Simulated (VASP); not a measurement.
A run of VASP 6.6.1:

The input INCAR:

```
PREC = Accurate
ENCUT = 520
EDIFF = 1E-6
ISMEAR = 0
SIGMA = 0.03
LREAL = F
LASPH = T
NELM = 100
ALGO = Fast
ISIF = 2
LWAVE = F
LCHARG = T
LDIPOL = T
IDIPOL = 3
DIPOL = 0.5 0.5 0.500
GGA = PE
LVHAR = T
LVACPOTAV = T
KPAR = 2
```

KPOINTS

```
Automatic mesh
0
Gamma
  3 3 1
```

File POSCAR:

```
Si5Br                                   
1.0
    3.8668983000      0.0000000000      0.0000000000
   -1.9334491000      3.3488322000      0.0000000000
    0.0000000000      0.0000000000     31.9185258000
  Si              Br            
    10     2
Direct
     1.0000000000000000    0.0000000000000000    0.2900807056287548
     0.6666669999999968    0.3333330000000032    0.3142245935643953
     0.6666669999999968    0.3333330000000032    0.3885375254557653
     0.3333330000000032    0.6666669999999968    0.4133451011003354
     0.3333330000000032    0.6666669999999968    0.4875907101894225
     0.0000000000000000    0.0000000000000000    0.5124124398105755
     0.0000000000000000    1.0000000000000000    0.5866548988996646
     0.6666669999999968    0.3333330000000032    0.6114624745442350
     0.6666669999999968    0.3333330000000032    0.6857754064356045
     0.3333330000000032    0.6666669999999968    0.7099192943712450
     0.3333330000000032    0.6666669999999968    0.7801946593273306
     0.0000000000000000    0.0000000000000000    0.2198053406726693
```

Potentials or basis: VASP PAW PBE potentials, release 64 (Si, Br).

Run with:

```console
$ cat potpaw_PBE.64/Si/POTCAR potpaw_PBE.64/Br/POTCAR > POTCAR
$ mpirun -np 8 vasp_std > vasp.out
```

Hardware: 8 MPI ranks on Intel(R) Xeon(R) Platinum 8488C (Sapphire Rapids) (shared host).

Q: How long does it take, and how much memory?

A: It took 34 s on 8 MPI ranks on Intel(R) Xeon(R) Platinum 8488C (Sapphire Rapids), on a shared host, peak memory 0.25 GiB a rank. Counts: scf iterations 24, k points 3.
